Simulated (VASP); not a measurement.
Computed with PBEsol GGA with spin-orbit coupling, VASP's PBE PAW potentials (set 64) (plane waves; VASP).

VASP ran on this input.

### KPOINTS
```
Automatic mesh
0
gamma
10 10 4
0 0 0
```

### POSCAR
```
TiNbB4
1
    3.0870300000     0.0000000000     0.0000000000
   -1.5435150000     2.6734460000     0.0000000000
    0.0000000000     0.0000000000     6.5994300000
Ti Nb B
1 1 4
Direct
  0.0000000000   0.0000000000   0.5000000000
  0.0000000000   0.0000000000   0.0000000000
  0.3333330000   0.6666670000   0.7407700000
  0.6666670000   0.3333330000   0.2592300000
  0.6666670000   0.3333330000   0.7407700000
  0.3333330000   0.6666670000   0.2592300000
```

INCAR:
```
! general
SYSTEM         =  TiNbB4
PREC           =  Accurate
ENCUT          =  400   ! plane-wave cut-off (eV)
LREAL          =  .FALSE.
LASPH          =  .TRUE.   ! aspherical one-centre terms

! electronic loop
EDIFF          =  1E-6
NELM           =  100   ! most electronic steps
ALGO           =  Normal
LMAXMIX        =  4

! smearing
ISMEAR         =  -1   ! Fermi-Dirac
SIGMA          =  0.1

! functional
GGA            =  PS   ! PBEsol
GGA_COMPAT     =  .FALSE.

! spin
MAGMOM         =  18*0.0
LSORBIT        =  .TRUE.
LNONCOLLINEAR  =  .TRUE.

! ions
ISIF           =  2   ! forces and stress, cell fixed

! output
LWAVE          =  .FALSE.
LCHARG         =  .FALSE.
LORBIT         =  11   ! lm-projected
```

POTCAR, in this order: Ti_sv Nb_sv B (PBE.64 set). Program: vasp_ncl.

At this cut-off the stress carries a Pulay error, which pulls relaxed volumes low.

**Question.** What does the run give for the energy per atom (σ→0), pressure, largest force, band gap (on the k-mesh)?

**Answer.** 
```json
{
  "energy per atom (σ→0)": "-8.883 eV/atom",
  "band gap (on the k-mesh)": "none (metal, semimetal or under 0.01 eV)",
  "pressure": "-10.33 GPa",
  "largest_force": "0.118 eV/Å"
}
```

File OSZICAR:
```
...
DAV:  10    -0.533224457359E+02    0.20517E-01   -0.17566E-01  5272   0.281E+00    0.271E-01
DAV:  11    -0.533224995238E+02   -0.53788E-04   -0.12970E-02  4868   0.826E-01    0.104E-01
DAV:  12    -0.533225527955E+02   -0.53272E-04   -0.97657E-04  5536   0.241E-01    0.577E-02
DAV:  13    -0.533225701641E+02   -0.17369E-04   -0.12930E-04  5272   0.101E-01    0.316E-02
DAV:  14    -0.533225669584E+02    0.32057E-05   -0.65531E-05  5656   0.641E-02    0.577E-03
DAV:  15    -0.533225683640E+02   -0.14056E-05   -0.12927E-05  4728   0.172E-02    0.212E-03
DAV:  16    -0.533225689259E+02   -0.56196E-06   -0.59541E-06  2876   0.780E-03
   1 F= -.53322569E+02 E0= -.53295294E+02  d E =-.545497E-01  mag=     0.0000    -0.0000    -0.0000
```

The structure comes from a computed database's TiNbB4 entry; how it stands against other phases isn't given here. The cell was not relaxed at this level. The run is one of a series of settings (GGA_COMPAT = .FALSE., LNONCOLLINEAR = .TRUE., LSORBIT = .TRUE., MAGMOM = 0.0 0.0 0.0 0.0 0.0 0.0 0.0 0.0 0.0 0.0 0.0 0.0 0.0 0.0 0.0 0.0 0.0 0.0, program vasp_ncl against the base run), some of them coarse on purpose. VASP warned that the highest band is occupied, so more bands are needed.
